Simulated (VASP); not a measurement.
Input of a VASP 6.6.1 run:

The input INCAR:

```
PREC = Accurate
ENCUT = 520
EDIFF = 1E-6
ISMEAR = -1
SIGMA = 0.1
LREAL = F
LASPH = T
NELM = 100
ALGO = Fast
ISIF = 2
LWAVE = F
LCHARG = F
GGA = PE
NBANDS = 64
```

File KPOINTS:

```
Automatic mesh
0
Gamma
  3 3 3
```

POSCAR

```
Cd4HgP6I2
1.0
    4.2157260000      4.7370680000      0.0002930000
    4.1827830000     -4.7079760000      0.0131160000
    1.2913760000      0.0146900000     -7.4492170000
Cd P I Hg
4 6 2 1
Direct
    0.1389170000      0.8669090000      0.9974190000
    0.8542020000      0.1402250000      0.4987210000
    0.6479590000      0.3572850000      0.9357390000
    0.3556390000      0.6393910000      0.4336490000
    0.1865650000      0.0995720000      0.6726570000
    0.1161590000      0.1944230000      0.1692100000
    0.0343020000      0.4519060000      0.9559000000
    0.4441520000      0.0311230000      0.4591140000
    0.4252290000      0.3495030000      0.2391720000
    0.3444300000      0.4329390000      0.7386780000
    0.5984880000      0.8596190000      0.9401160000
    0.8646550000      0.6112590000      0.4463580000
    0.8151570000      0.3545580000      0.2157220000
```

Potentials or basis: VASP PAW PBE potentials, release 64 (Cd, P, I, Hg).

Run with:

```console
$ cat potpaw_PBE.64/Cd/POTCAR potpaw_PBE.64/P/POTCAR potpaw_PBE.64/I/POTCAR potpaw_PBE.64/Hg/POTCAR > POTCAR
$ mpirun -np 1 vasp_std > vasp.out
```

(1) Estimate the band gap on the k mesh.

(2) Estimate the largest force.

(3) Estimate the pressure.

Answers

(1) none (metal or under the smearing width).

(2) 5.453 eV/Å.

(3) 12.7 GPa.

The PBE single point behind this (13 atoms in its input) needed 4.4 min of wall time on one MPI rank of Intel Xeon Platinum 8488C (Sapphire Rapids). The host was shared with other jobs, which can slow a run.
